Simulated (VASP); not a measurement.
VASP runs on HfS2 (space group P-3m1) share one base input (HSE06 screened hybrid, plane waves, VASP's PBE PAW potentials (set 64)) and change the settings named in each case.

POSCAR:
```
HfS2
1
    3.6662300000     0.0000000000     0.0000000000
   -1.8331150000     3.1750480000     0.0000000000
    0.0000000000     0.0000000000     6.0997660000
Hf S
1 2
Direct
  0.0000000000   0.0000000000   0.0000000000
  0.6666670000   0.3333330000   0.7639500000
  0.3333330000   0.6666670000   0.2360500000
```

KPOINTS:
```
Automatic
0
gamma
  7 7 4
```

INCAR:
```
! general
SYSTEM    =  HfS2
PREC      =  Accurate
ENCUT     =  300
LREAL     =  .FALSE.
LASPH     =  .TRUE.
ISYM      =  3

! electronic loop
EDIFF     =  1E-6
NELM      =  100
ALGO      =  Normal
LMAXMIX   =  6

! smearing
ISMEAR    =  0
SIGMA     =  0.01

! functional
GGA       =  PE
LHFCALC   =  .TRUE.
AEXX      =  0.25
HFSCREEN  =  0.2
PRECFOCK  =  Fast

! ions
ISIF      =  2

! output
LWAVE     =  .FALSE.
LCHARG    =  .FALSE.
```

POTCAR, in this order: Hf_pv S (PBE.64 set). Program: vasp_std.

```json
[
 {"change": "base run", "E(σ→0) (eV/atom)": "-9.0030", "pressure (GPa)": "-2.58"},
 {"change": "AEXX removed, HFSCREEN removed, ISYM removed, LHFCALC removed, PRECFOCK removed", "E(σ→0) (eV/atom)": "-7.6332", "pressure (GPa)": "-0.97"},
 {"change": "HFRCUT = -1, HFSCREEN removed", "E(σ→0) (eV/atom)": "-9.6710", "pressure (GPa)": "-2.61"},
 {"change": "KPOINTS 4×4×2 Γ-centred mesh", "E(σ→0) (eV/atom)": "-8.9841", "pressure (GPa)": "-2.29"},
 {"change": "KPOINTS 5×5×3 Γ-centred mesh", "E(σ→0) (eV/atom)": "-8.9973", "pressure (GPa)": "-2.46"},
 {"change": "KPOINTS 6×6×3 Γ-centred mesh", "E(σ→0) (eV/atom)": "-9.0015", "pressure (GPa)": "-2.54"},
 {"change": "ENCUT = 345", "E(σ→0) (eV/atom)": "?", "pressure (GPa)": "?"},
 {"change": "ENCUT = 210", "E(σ→0) (eV/atom)": "-8.9789", "pressure (GPa)": "-6.07"},
 {"change": "KPOINTS 5×5×3 Γ-centred mesh", "E(σ→0) (eV/atom)": "-8.9973", "pressure (GPa)": "-2.46"},
 {"change": "EDIFF = 1E-10", "E(σ→0) (eV/atom)": "-9.0030", "pressure (GPa)": "-2.58"}
]
```

### Question
What belongs in the gaps?

### Answer

- ENCUT = 345, E(σ→0) (eV/atom): -9.0047
- ENCUT = 345, pressure (GPa): -2.35

Energies of different potentials or functionals have different zeros. At this cut-off the stress carries a Pulay error, which pulls relaxed volumes low. Unless said otherwise, spin-orbit coupling is left out, though it shifts the bands of the heavy elements here.

The structure comes from a computed database's HfS2 entry; how it stands against other phases isn't given here. The cell was not relaxed at this level, and it may have been scaled.
